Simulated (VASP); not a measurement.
These are PBE GGA, VASP's PBE PAW potentials (set 64) (plane waves; VASP) values and carry that method's errors.

The input files of a VASP run:

POSCAR:
```
MnSb
1
    2.0397070430    -3.5328763102     0.0000000000
    2.0397070430     3.5328763102     0.0000000000
   -0.0000000000     0.0000000000     5.5961433083
Mn Sb
2 2
Direct
  0.0000000000   1.0000000000   0.5000000000
  0.0000000000   1.0000000000   0.0000000000
  0.3333330000   0.6666670000   0.2500000000
  0.6666670000   0.3333330000   0.7500000000
```

**INCAR**
```
# general
SYSTEM  = MnSb
PREC    = Accurate
ENCUT   = 500   # plane-wave cut-off (eV)
LREAL   = .FALSE.   # projection in real space or not
LASPH   = .TRUE.   # aspherical one-centre terms

# electronic loop
EDIFF   = 1E-6   # SCF stop (eV)
NELM    = 100   # most electronic steps
ALGO    = Normal   # blocked Davidson
LMAXMIX = 4   # l cut-off of mixed one-centre charges

# smearing
ISMEAR  = 1   # Methfessel-Paxton
SIGMA   = 0.1

# functional
GGA     = PE   # PBE

# spin
ISPIN   = 2   # spin-polarised
MAGMOM  = 2*3.2 2*-0.1

# ions
IBRION  = 2   # conjugate gradients
NSW     = 40   # most ionic steps
ISIF    = 3   # ions, shape and volume
EDIFFG  = -0.02

# output
LWAVE   = .FALSE.
LCHARG  = .FALSE.
LORBIT  = 10
```

**KPOINTS**
```
kpoints
0
G
 9 9 6
0 0 0
```

POTCAR, in this order: Mn_pv Sb (PBE.64 set). Program: vasp_std.

The run wrote:

OSZICAR:
```
       N       E                     dE             d eps       ncg     rms          rms(c)
DAV:   1     0.302049466201E+03    0.30205E+03   -0.18744E+04  5512   0.140E+03
DAV:   2    -0.109846125911E+02   -0.31303E+03   -0.30300E+03  4905   0.385E+02
DAV:   3    -0.277758017923E+02   -0.16791E+02   -0.16244E+02  5956   0.956E+01
DAV:   4    -0.281778555166E+02   -0.40205E+00   -0.39946E+00  5254   0.138E+01
DAV:   5    -0.281856207412E+02   -0.77652E-02   -0.77631E-02  5649   0.234E+00    0.149E+01
DAV:   6    -0.296417033451E+02   -0.14561E+01   -0.35414E+01  5194   0.579E+01    0.199E+01
DAV:   7    -0.262773950471E+02    0.33643E+01   -0.13860E+01  5016   0.404E+01    0.617E+00
DAV:   8    -0.263825659288E+02   -0.10517E+00   -0.76947E-01  5060   0.481E+00    0.294E+00
DAV:   9    -0.263720217579E+02    0.10544E-01   -0.20069E-01  5167   0.372E+00    0.131E+00
DAV:  10    -0.263753818545E+02   -0.33601E-02   -0.17266E-02  5086   0.960E-01    0.793E-01
DAV:  11    -0.263766294598E+02   -0.12476E-02   -0.20966E-03  5538   0.400E-01    0.412E-01
DAV:  12    -0.263769362998E+02   -0.30684E-03   -0.12217E-03  5480   0.306E-01    0.169E-01
DAV:  13    -0.263769219135E+02    0.14386E-04   -0.17323E-04  5295   0.947E-02    0.115E-01
DAV:  14    -0.263769450016E+02   -0.23088E-04   -0.15804E-04  5325   0.107E-01    0.360E-02
DAV:  15    -0.263769461400E+02   -0.11384E-05   -0.75019E-06  4817   0.220E-02    0.138E-02
DAV:  16    -0.263769455856E+02    0.55442E-06   -0.10155E-06  2520   0.819E-03
   1 F= -.26376946E+02 E0= -.26377243E+02  d E =-.263769E+02  mag=     6.3140
       N       E                     dE             d eps       ncg     rms          rms(c)
DAV:   1    -0.264125790960E+02   -0.35633E-01   -0.42355E-01  4964   0.765E+00    0.183E+00
DAV:   2    -0.264175693577E+02   -0.49903E-02   -0.43880E-01  5140   0.746E+00    0.224E+00
DAV:   3    -0.263783444366E+02    0.39225E-01   -0.10808E-01  5120   0.378E+00    0.258E-01
DAV:   4    -0.263780322465E+02    0.31219E-03   -0.62207E-03  5121   0.427E-01    0.192E-01
DAV:   5    -0.263776178448E+02    0.41440E-03   -0.16593E-03  5311   0.369E-01    0.506E-02
DAV:   6    -0.263776201836E+02   -0.23387E-05   -0.41124E-05  4949   0.533E-02    0.326E-02
DAV:   7    -0.263776230390E+02   -0.28554E-05   -0.92563E-06  5138   0.238E-02    0.151E-02
DAV:   8    -0.263776239219E+02   -0.88293E-06   -0.64725E-07  2578   0.689E-03
   2 F= -.26377624E+02 E0= -.26377823E+02  d E =-.678336E-03  mag=     6.3492
       N       E                     dE             d eps       ncg     rms          rms(c)
DAV:   1    -0.263776326092E+02   -0.95702E-05   -0.94884E-05  5012   0.113E-01    0.284E-02
DAV:   2    -0.263776359534E+02   -0.33442E-05   -0.10617E-04  5103   0.115E-01    0.351E-02
DAV:   3    -0.263776253717E+02    0.10582E-04   -0.27343E-05  5093   0.605E-02    0.415E-03
DAV:   4    -0.263776251220E+02    0.24973E-06   -0.14841E-06  3693   0.644E-03
   3 F= -.26377625E+02 E0= -.26377825E+02  d E =-.679536E-03  mag=     6.3487
       N       E                     dE             d eps       ncg     rms          rms(c)
DAV:   1    -0.263777558625E+02   -0.13049E-03   -0.15957E-03  4965   0.469E-01    0.114E-01
DAV:   2    -0.263777860136E+02   -0.30151E-04   -0.17058E-03  5091   0.463E-01    0.141E-01
DAV:   3    -0.263776260542E+02    0.15996E-03   -0.43743E-04  5083   0.242E-01    0.167E-02
DAV:   4    -0.263776240117E+02    0.20425E-05   -0.24879E-05  5102   0.261E-02    0.119E-02
DAV:   5    -0.263776213748E+02    0.26370E-05   -0.64111E-06  4873   0.231E-02    0.348E-03
DAV:   6    -0.263776214471E+02   -0.72298E-07   -0.15593E-07  2414   0.352E-03
   4 F= -.26377621E+02 E0= -.26377825E+02  d E =-.675861E-03  mag=     6.3467
```

### OUTCAR
```
------------------------ aborting loop because EDIFF is reached ----------------------------------------
  FORCE on cell =-STRESS in cart. coord.  units (eV):
  Direction    XX          YY          ZZ          XY          YZ          ZX
  --------------------------------------------------------------------------------------
  Total        0.0303171      0.0303171     -0.0670728     -0.0000000      0.0000000      0.0000000
  in kB        0.5987372      0.5987373     -1.3246300     -0.0000000      0.0000000      0.0000000
  external PRESSURE =      -0.0423851 kB  Pullay stress =       0.0000000 kB
  volume of cell :       81.13
      direct lattice vectors                 reciprocal lattice vectors
     2.045027390 -3.542091423 -0.000000000     0.244495503 -0.141159541 -0.000000000
     2.045027390  3.542091423  0.000000000     0.244495503  0.141159541 -0.000000000
     0.000000000  0.000000000  5.599815070     0.000000000 -0.000000000  0.178577326
 POSITION                                       TOTAL-FORCE (eV/Angst)
 -----------------------------------------------------------------------------------
      0.00000      0.00000      2.79991         0.000000      0.000000      0.000000
      0.00000      0.00000      0.00000         0.000000      0.000000      0.000000
      2.04503      1.18070      1.39995         0.000000     -0.000000     -0.000000
      2.04503     -1.18070      4.19986        -0.000000     -0.000000      0.000000
 -----------------------------------------------------------------------------------
    total drift:                               -0.000000      0.000000      0.000000
  FREE ENERGIE OF THE ION-ELECTRON SYSTEM (eV)
  ---------------------------------------------------
  free  energy   TOTEN  =       -26.3776214471 eV

  energy  without entropy=      -26.3782317981  energy(sigma->0) =      -26.37782490

 total charge

# of ion       s       p       d       tot
------------------------------------------
    1        0.285   6.231   5.074  11.590
    2        0.285   6.231   5.074  11.590
    3        1.134   1.287   0.049   2.470
    4        1.134   1.287   0.049   2.470
--------------------------------------------------
tot          2.837  15.036  10.246  28.120

 magnetization (x)

# of ion       s       p       d       tot
------------------------------------------
    1        0.034   0.027   3.156   3.217
    2        0.034   0.027   3.156   3.217
    3        0.006  -0.135   0.006  -0.123
    4        0.006  -0.135   0.006  -0.123
--------------------------------------------------
tot          0.080  -0.217   6.325   6.189

 reached required accuracy - stopping structural energy minimisation
```
(Selected blocks of OUTCAR.)

### CONTCAR
```
MnSb
   1.00000000000000
     2.0450273902206919   -3.5420914225196483   -0.0000000000000000
     2.0450273902206919    3.5420914225196483    0.0000000000000000
     0.0000000000000000    0.0000000000000000    5.5998150701710045
  Mn              Sb
     2     2
Direct
     0.0000000000000000    0.0000000000000000    0.5000000000000000
     0.0000000000000000    0.0000000000000000    0.0000000000000000
     0.3333330000000032    0.6666669999999968    0.2500000000000000
     0.6666669999999968    0.3333330000000032    0.7500000000000000
```

OUTCAR:
```
 val. band max:        8.4124661247   @ k =   0.1111   0.1111   0.3333

 cond. band min:       8.4472857553   @ k =   0.1111  -0.0000   0.1667


 Fermi energy:         8.4240813537

 spin component 1

 k-point     1 :       0.0000    0.0000    0.0000
  band No.  band energies     occupation
      1     -41.4639      1.00000
      2     -41.4639      1.00000
      3     -41.4530      1.00000
      4     -41.4530      1.00000
      5     -41.1937      1.00000
      6     -41.0804      1.00000
      7      -3.5490      1.00000
      8      -0.1879      1.00000
      9       2.5321      1.00000
     10       4.3552      1.00000
     11       4.3552      1.00000
     12       5.1171      1.00000
     13       5.4346      1.00000
     14       5.4346      1.00000
     15       5.7974      1.00000
     16       5.7974      1.00000
     17       6.6708      1.00000
     18       6.6708      1.00000
     19       8.1971      1.00304
     20       8.8731     -0.00000
     21       8.8731     -0.00000
     22      10.8345      0.00000
     23      10.8345      0.00000
     24      11.2832      0.00000
     25      11.4013      0.00000

 k-point     2 :       0.1111   -0.0000    0.0000
  band No.  band energies     occupation
      1     -41.4642      1.00000
      2     -41.4640      1.00000
      3     -41.4531      1.00000
      4     -41.4530      1.00000
      5     -41.1935      1.00000
      6     -41.0804      1.00000
      7      -3.4116      1.00000
      8      -0.1984      1.00000
      9       2.6922      1.00000
     10       4.3655      1.00000
     11       4.3977      1.00000
     12       5.0742      1.00000
     13       5.3573      1.00000
     14       5.3868      1.00000
     15       5.7135      1.00000
     16       5.8307      1.00000
     17       6.6463      1.00000
     18       6.6701      1.00000
     19       7.9286      1.00000
     20       8.1514      1.00040
     21       8.4594      0.22101
...
```

Unless said otherwise, spin-orbit coupling is left out, though it shifts the bands of the heavy elements here.

The compound is MnSb in the NiAs type structure. This run relaxes it. Symmetry was kept, so distortions that lower it aren't found.
